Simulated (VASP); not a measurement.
# MnC17 in VASP: single point with LDA

Aim: the single point of MnC17 with LDA.

Everything below comes from runs of VASP 6.6.1. Logs are shortened: lines on timing, memory, paths and dates and some standing lists are left out, and cuts for length are marked.

## (1) The cell of the first run

The cell holds a slab with vacuum, 18 atoms: a = 7.401 Å, b = 7.401 Å, c = 14.630 Å, α = 90.00°, β = 90.00°, γ = 120.00°.

## (2) Single point, LDA, collinear spin

INCAR

```
SYSTEM = MnC17
  ALGO = Normal
  DIPOL = 0.5 0.5 0.482
  EDIFF = 1E-6
  ENCUT = 520
  IDIPOL = 3
  ISIF = 2
  ISMEAR = -1
  ISPIN = 2
  KPAR = 4
  LASPH = .TRUE.
  LCHARG = .FALSE.
  LDIPOL = .TRUE.
  LMAXMIX = 4
  LORBIT = 11
  LREAL = Auto
  LWAVE = .FALSE.
  MAGMOM = 4 0.3 0 0.3 0.3 0.3 0 0 0.3 0 0.3 0 0 0.3 0 0 0.3 0.3
  NBANDS = 60
  NELM = 150
  PREC = Accurate
  SIGMA = 0.03
```

KPOINTS

```
k-points
0
G
  6 6 1
  0 0 0
```

POSCAR

```
MnC17
1.0
    7.4010000000      0.0000000000      0.0000000000
   -3.7005000000      6.4094540134      0.0000000000
    0.0000000000      0.0000000000     14.6303606552
Mn C
1 17
Direct
    0.5560446987      0.1115276227      0.5522545067
    0.4381187089      0.8757083853      0.4868710858
    0.1116765554      0.2228207532      0.4743082208
    0.7917705588      0.2293518837      0.4868161358
    0.5563852253      0.7762160107      0.4779446285
    0.4381092870      0.2293472008      0.4868331288
    0.1103892010      0.8886589556      0.4770537472
    0.7787997225      0.5570716135      0.4770469003
    0.2203589926      0.7762169453      0.4779455196
    0.7787967784      0.8886579790      0.4770517461
    0.8912553239      0.4471156033      0.4779194341
    0.8893295376      0.7781307797      0.4752539205
    0.2226639940      0.4447986324      0.4741250818
    0.5563882831      0.4471127545      0.4779280791
    0.4446380965      0.5557916364      0.4743176065
    0.1116848632      0.5557946579      0.4743138747
    0.2203508875      0.1110694065      0.4779292043
    0.8912492086      0.1110689646      0.4779208404
```

Potentials or basis: VASP PAW LDA potentials, release 64 (Mn_pv, C).

On the command line:

```
$ cat potpaw_LDA.64/Mn_pv/POTCAR potpaw_LDA.64/C/POTCAR > POTCAR
$ mpirun -np 4 vasp_std > vasp.out
```

OUTCAR:

```text
SYSTEM = MnC17
   EDIFF = 1E-6
   ENCUT = 520
   ISIF = 2
   ISMEAR = -1
   ISPIN = 2
   LASPH = .TRUE.
   LORBIT = 11
   LREAL = Auto
   NELM = 150
   PREC = Accurate

 ion  position               nearest neighbor table
   1  0.556  0.112  0.552-   4 1.79   6 1.79   2 1.79
   2  0.438  0.876  0.487-   5 1.40   9 1.40   1 1.79
   3  0.112  0.223  0.474-  17 1.41  18 1.41  13 1.42
   4  0.792  0.229  0.487-  18 1.40  11 1.40   1 1.79
   5  0.556  0.776  0.478-   2 1.40  15 1.41  10 1.43
   6  0.438  0.229  0.487-  17 1.40  14 1.40   1 1.79
[... 10 lines left out ...]
  17  0.220  0.111  0.478-   6 1.40   3 1.41   7 1.43
  18  0.891  0.111  0.478-   4 1.40   3 1.41  10 1.43

  LATTYP: Found a hexagonal cell.
 ALAT       =     7.4010000000
 C/A-ratio  =     1.9768086279

  Lattice vectors:

 A1 = (   7.4010000000,   0.0000000000,   0.0000000000)
 A2 = (  -3.7005000000,   6.4094540134,   0.0000000000)
 A3 = (   0.0000000000,   0.0000000000,  14.6303606552)

Analysis of symmetry for initial positions (statically):
=====================================================================
 Subroutine PRICEL returns:
 Original cell was already a primitive cell.

 Routine SETGRP: Setting up the symmetry group for a
 hexagonal supercell.

 Subroutine GETGRP returns: Found  1 space group operations
 (whereof  1 operations were pure point group operations)
 out of a pool of 24 trial point group operations.

The static configuration has the point symmetry C_1 .

Analysis of symmetry for dynamics (positions and initial velocities):
=====================================================================
 Subroutine PRICEL returns:
 Original cell was already a primitive cell.

 Routine SETGRP: Setting up the symmetry group for a
 hexagonal supercell.

 Subroutine GETGRP returns: Found  1 space group operations
 (whereof  1 operations were pure point group operations)
 out of a pool of 24 trial point group operations.

The dynamic configuration has the point symmetry C_1 .

Analysis of structural, dynamic, and magnetic symmetry:
=====================================================================
 Subroutine PRICEL returns:
 Original cell was already a primitive cell.

 Routine SETGRP: Setting up the symmetry group for a
 hexagonal supercell.

 Subroutine GETGRP returns: Found  1 space group operations
 (whereof  1 operations were pure point group operations)
 out of a pool of 24 trial point group operations.

The overall configuration has the point symmetry C_1 .

 Subroutine INISYM returns: Found  1 space group operations
 (whereof  1 operations are pure point group operations),
 and found     1 'primitive' translations

----------------------------------------------------------------------------------------

                                     Primitive cell

  volume of cell :     694.0112

  direct lattice vectors                    reciprocal lattice vectors
     7.401000000  0.000000000  0.000000000     0.135116876  0.078009765  0.000000000
    -3.700500000  6.409454013  0.000000000     0.000000000  0.156019530  0.000000000
     0.000000000  0.000000000 14.630360655     0.000000000  0.000000000  0.068351015

  length of vectors
     7.401000000  7.401000000 14.630360655     0.156019530  0.156019530  0.068351015

  position of ions in fractional coordinates (direct lattice)
     0.556044699  0.111527623  0.552254507
     0.438118709  0.875708385  0.486871086
     0.111676555  0.222820753  0.474308221
     0.791770559  0.229351884  0.486816136
     0.556385225  0.776216011  0.477944628
     0.438109287  0.229347201  0.486833129
[... 10 lines left out ...]
     0.220350887  0.111069407  0.477929204
     0.891249209  0.111068965  0.477920840

  ion indices of the primitive-cell ions
   primitive index   ion index
                 1           1
                 2           2
                 3           3
                 4           4
                 5           5
                 6           6
[... 10 lines left out ...]
                17          17
                18          18

----------------------------------------------------------------------------------------

 KPOINTS: k-points

Automatic generation of k-mesh.
 Grid dimensions read from file:
 generate k-points for:    6    6    1

 Generating k-lattice:

  Cartesian coordinates                     Fractional coordinates (reciprocal lattice)
     0.022519479  0.013001627  0.000000000     0.166666667  0.000000000  0.000000000
     0.000000000  0.026003255  0.000000000     0.000000000  0.166666667  0.000000000
     0.000000000  0.000000000  0.068351015     0.000000000  0.000000000  1.000000000

  Length of vectors
     0.026003255  0.026003255  0.068351015

  Shift w.r.t. Gamma in fractional coordinates (k-lattice)
     0.000000000  0.000000000  0.000000000

 Subroutine IBZKPT returns following result:
 ===========================================

 Found     20 irreducible k-points:

 Following reciprocal coordinates:
            Coordinates               Weight
  0.000000  0.000000  0.000000      1.000000
  0.166667 -0.000000  0.000000      2.000000
  0.000000  0.166667  0.000000      2.000000
 -0.166667  0.166667  0.000000      2.000000
  0.333333 -0.000000  0.000000      2.000000
  0.000000  0.333333  0.000000      2.000000
[... 12 lines left out ...]
  0.500000 -0.166667  0.000000      2.000000
  0.333333  0.333333  0.000000      2.000000
   k-points           NKPTS =     20   k-points in BZ     NKDIM =     20   number of bands    NBANDS=     60
   number of dos      NEDOS =    301   number of ions     NIONS =     18
   total plane-waves  NPLWV = 351232
   dimension x,y,z NGX =    56 NGY =   56 NGZ =  112
   dimension x,y,z NGXF=   112 NGYF=  112 NGZF=  224
   ions per type =               1  17
   NGX,Y,Z   is equivalent  to a cutoff of  12.58, 12.58, 12.73 a.u.
   NGXF,Y,Z  is equivalent  to a cutoff of  25.16, 25.16, 25.45 a.u.
 SYSTEM =  MnC17
   PREC   = accura    normal or accurate (medium, high low for compatibility)
   ISTART =      0    job   : 0-new  1-cont  2-samecut
   ICHARG =      2    charge: 1-file 2-atom 10-const
   ISPIN  =      2    spin polarized calculation?
   LNONCOLLINEAR =      F non collinear calculations
   LSORBIT =      F    spin-orbit coupling
   LASPH  =      T    aspherical Exc in radial PAW
   ENCUT  =  520.0 eV  38.22 Ry    6.18 a.u.  13.76 13.76 27.20*2*pi/ulx,y,z
   NELM   =    150;   NELMIN=  2; NELMDL= -5     # of ELM steps
   EDIFF  = 0.1E-05   stopping-criterion for ELM
   LREAL  =      T    real-space projection
   EDIFFG = 0.1E-04   stopping-criterion for IOM
   NSW    =      0    number of steps for IOM
   IBRION =     -1    ionic relax: 0-MD 1-quasi-New 2-CG
   NFREE  =      0    steps in history (QN), initial steepest desc. (CG)
   ISIF   =      2    stress and relaxation
   ISYM   =      2    0-nonsym 1-usesym 2-fastsym
   POTIM  = 0.5000    time-step for ionic-motion
   TEBEG  =    0.0;   TEEND  =   0.0 temperature during run
   PSTRESS=    0.0 pullay stress
   NELECT =      81.0000    total number of electrons
   NUPDOWN=      -1.0000    fix difference up-down
   EMIN   =  10.00;   EMAX   =-10.00  energy-range for DOS
   EFERMI =   0.00;   METHOD = LEGACY
   ISMEAR =    -1;   SIGMA  =   0.03  broadening in eV -4-tet -1-fermi 0-gaus
   EFERMI_NEDOS =   21; number of points for ismear=-14 and -15
   IALGO  =     38    algorithm
   IMIX   =      4    mixing-type and parameters
     AMIX     =   0.40;   BMIX     =  1.00
     AMIX_MAG =   1.60;   BMIX_MAG =  1.00
  volume/ion in A,a.u.               =      38.56       260.19
  Fermi-wavevector in a.u.,A,eV,Ry     =   0.800045  1.511866  8.708706  0.640072
  Thomas-Fermi vector in A             =   1.907265
   LORBIT       =     11    0 simple, 1 ext, 2 COOP (PROOUT), +10 PAW based schemes
   GGA     = CA    functional components
   LHFCALC =     F    Hartree Fock is set to
   AEXX    =    0.0000 exact exchange contribution
   IVDW    =     0    specifies the selected vdW correction
   LEPSILON=     F    determine dielectric tensor
   LRPA    =     F    only Hartree local field effects (RPA)
 spin polarized calculation
  energy-cutoff  :      520.00
  volume of cell :      694.01
 maximum number of plane-waves:     18721
   NGX = 27   NGY = 27   NGZ = 55

 number of electron      81.0000004 magnetization       2.7605308

 dipolmoment           0.000000      0.000000     -0.245843 electrons x Angstroem

 Free energy of the ion-electron system (eV)
  ---------------------------------------------------
  ext. energy  EPLUGINS =         0.00000000
  ---------------------------------------------------
  free energy    TOTEN  =      -175.56601196 eV

  energy without entropy =     -175.55357238  energy(sigma->0) =     -175.55979217

 E-fermi :  -1.9596     XC(G=0):  -3.2351

 val. band max:       -2.1033794190   @ k =   0.0000   0.0000   0.0000
 cond. band min:      -1.9538178810   @ k =   0.1667  -0.0000   0.0000
 fundamental gap:      0.1495615379
 Fermi energy:        -1.9596223555

 spin component 1

 k-point     1 :       0.0000    0.0000    0.0000
  band No.  band energies     occupation
      1     -51.1038      1.00000
      2     -51.1037      1.00000
      3     -50.7968      1.00000
      4     -21.2432      1.00000
      5     -18.9851      1.00000
      6     -18.9851      1.00000
[... 44 lines left out ...]
     51       2.6699      0.00000
     52       2.6900      0.00000
[... 1043 lines left out ...]
     51       2.1058      0.00000
     52       2.2600      0.00000
 Fermi energy:        -1.9596223555

 spin component 2

 k-point     1 :       0.0000    0.0000    0.0000
  band No.  band energies     occupation
      1     -48.8346      1.00000
      2     -48.8345      1.00000
      3     -48.7379      1.00000
      4     -21.2162      1.00000
      5     -18.9615      1.00000
      6     -18.9615      1.00000
[... 44 lines left out ...]
     51       2.7614      0.00000
     52       2.7618      0.00000
[... 1043 lines left out ...]
     51       2.2417      0.00000
     52       2.4037      0.00000
 [bands above 52 left out]

------------------------ aborting loop because EDIFF is reached ----------------------------------------

 vacuum level on the upper side and lower side of the slab       (xc-potential included)        -0.582         0.386

  FORCE on cell =-STRESS in cart. coord.  units (eV):
  Direction    XX          YY          ZZ          XY          YZ          ZX
  --------------------------------------------------------------------------------------
  -------------------------------------------------------------------------------------
  Total        1.9694862      1.9472075     -0.0527630      0.0040574     -0.0013223     -0.0023188
  in kB        4.5467078      4.4952758     -0.1218073      0.0093668     -0.0030525     -0.0053532
  external PRESSURE =       2.9733921 kB  Pullay stress =       0.0000000 kB

 VOLUME and BASIS-vectors are now :
 -----------------------------------------------------------------------------
  energy-cutoff  :      520.00
  volume of cell :      694.01
      direct lattice vectors                 reciprocal lattice vectors
     7.401000000  0.000000000  0.000000000     0.135116876  0.078009765  0.000000000
    -3.700500000  6.409454013  0.000000000     0.000000000  0.156019530  0.000000000
     0.000000000  0.000000000 14.630360655     0.000000000  0.000000000  0.068351015

 POSITION                                       TOTAL-FORCE (eV/Angst)
 -----------------------------------------------------------------------------------
      3.70258      0.71483      8.07968        -0.000156      0.000668      0.047810
      0.00196      5.61281      7.12310        -0.000154      0.049603      0.006564
      0.00197      1.42816      6.93930         0.001343     -0.009983      0.000591
      5.01118      1.47002      7.12230        -0.035876     -0.016272      0.007655
      1.24542      4.97512      6.99250        -0.007290      0.002490     -0.007351
      2.39375      1.46999      7.12254         0.036874     -0.015238      0.008573
[... 10 lines left out ...]
      1.21980      0.71189      6.99228        -0.006898     -0.001744     -0.007003
      6.18512      0.71189      6.99215         0.009688     -0.000219     -0.007413
 -----------------------------------------------------------------------------------
    total drift:                               -0.003758      0.013255      0.000561

  FREE ENERGIE OF THE ION-ELECTRON SYSTEM (eV)
  ---------------------------------------------------
  free  energy   TOTEN  =      -175.5660119640 eV

  energy  without entropy=     -175.5535723834  energy(sigma->0) =     -175.55979217

 vacuum level on the upper side and lower side of the slab         1.559         2.576

 total charge

# of ion       s       p       d       tot
------------------------------------------
    1        0.491   6.302   5.432  12.225
    2        0.873   1.743   0.000   2.616
    3        0.858   1.802   0.000   2.660
    4        0.873   1.743   0.000   2.616
    5        0.858   1.798   0.000   2.657
    6        0.873   1.743   0.000   2.616
[... 10 lines left out ...]
   17        0.858   1.798   0.000   2.657
   18        0.858   1.798   0.000   2.657
--------------------------------------------------
tot         15.103  36.712   5.432  57.247

 magnetization (x)

# of ion       s       p       d       tot
------------------------------------------
    1        0.028   0.014   2.236   2.277
    2       -0.009  -0.044   0.000  -0.053
    3       -0.001  -0.010   0.000  -0.011
    4       -0.009  -0.044   0.000  -0.053
    5        0.002   0.028   0.000   0.031
    6       -0.009  -0.044   0.000  -0.053
[... 10 lines left out ...]
   17        0.002   0.028   0.000   0.031
   18        0.002   0.028   0.000   0.031
--------------------------------------------------
tot          0.014   0.084   2.236   2.334
```

It took 10 min on 4 MPI ranks of AMD EPYC 9R45 (Zen 5), shared host; peak memory 1.3 GiB.

Results:

| Item | Value |
| --- | --- |
| Free energy | -175.5660 eV |
| Largest force | 0.050 eV/Å |
| Net moment | 2.76 μB per cell |
| Site moments | Mn +2.28; C -0.05, -0.01, +0.03, +0.01 (each value once) μB |
| Valence electrons inside the program's atomic spheres | Mn 12.22; C 2.62, 2.66, 2.65 (each value once) |

Forces in eV/Å, atoms in the order of the input:
```
Mn   0.000  0.001  0.048
C    0.000  0.050  0.007
C    0.001 -0.010  0.001
C   -0.036 -0.016  0.008
C   -0.007  0.002 -0.007
C    0.037 -0.015  0.009
C    0.006  0.001  0.002
C    0.000 -0.012  0.006
C    0.008  0.001 -0.008
C   -0.002  0.003  0.002
C   -0.004 -0.001 -0.013
C   -0.002  0.001 -0.014
C    0.003 -0.002  0.002
C   -0.004 -0.006 -0.012
C    0.002  0.004 -0.007
C   -0.004  0.001 -0.007
C   -0.007 -0.002 -0.007
C    0.010  0.000 -0.007
```
